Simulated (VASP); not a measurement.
All values below come from PBEsol GGA, VASP's PBE PAW potentials (set 64) (plane waves; VASP).

VASP input:

**KPOINTS**
```
K-points
0
Gamma
7 7 4
```

### INCAR
```
SYSTEM = CdI2
PREC = Accurate; ENCUT = 500; LREAL = .False.
LASPH = .True.
EDIFF = 1E-6; NELM = 100; ALGO = Normal
LMAXMIX = 4
ISMEAR = 0; SIGMA = 0.05
GGA = PS
IBRION = 2; NSW = 40; ISIF = 3
EDIFFG = -0.02; PSTRESS = 200
LWAVE = .False.; LCHARG = .False.
```

### POSCAR
```
CdI2
1.0
  1.9639183168  -3.4016071663   0.0000000000
  1.9639183168   3.4016071663   0.0000000000
  0.0000000000   0.0000000000   6.1800466534
Cd I
1 2
direct
  0.0000000000   0.0000000000   0.0000000000
  0.3333330000   0.6666670000   0.2805219775
  0.6666670000   0.3333330000   0.7194780225
```

POTCAR, in this order: Cd I (PBE.64 set). Program: vasp_std.

Energy and stress use the plane-wave basis of the starting cell. Without a dispersion term in the relaxation, distances and binding between the weakly bound layers, chains or molecules are unreliable, and so is what depends on them.

### Question
Predict the energy per atom (σ→0), volume per atom.

### Answer

The energy per atom (σ→0) comes out as -1.678 eV/atom and the volume per atom comes out as 24.57 Å^3/atom.

File OSZICAR:
```
...
       N       E                     dE             d eps       ncg     rms          rms(c)
DAV:   1    -0.504857284014E+01    0.13049E-03   -0.10315E+00  1016   0.761E+00    0.743E-01
DAV:   2    -0.503840424782E+01    0.10169E-01   -0.16528E-02  1057   0.121E+00    0.406E-01
DAV:   3    -0.503411507952E+01    0.42892E-02   -0.47166E-03  1095   0.614E-01    0.159E-01
DAV:   4    -0.503374034121E+01    0.37474E-03   -0.93718E-04  1120   0.258E-01    0.681E-02
DAV:   5    -0.503373665233E+01    0.36889E-05   -0.38418E-05  1170   0.563E-02    0.265E-02
DAV:   6    -0.503373682794E+01   -0.17562E-06   -0.34897E-06  1026   0.190E-02
   9 F= 0.41676352E+01 E0= 0.41676352E+01  d E =-.298239E-02
```

The compound is CdI2 in the 1T layered structure. This run relaxes it under an external pressure of 20 GPa. Symmetry was kept, so distortions that lower it aren't found.
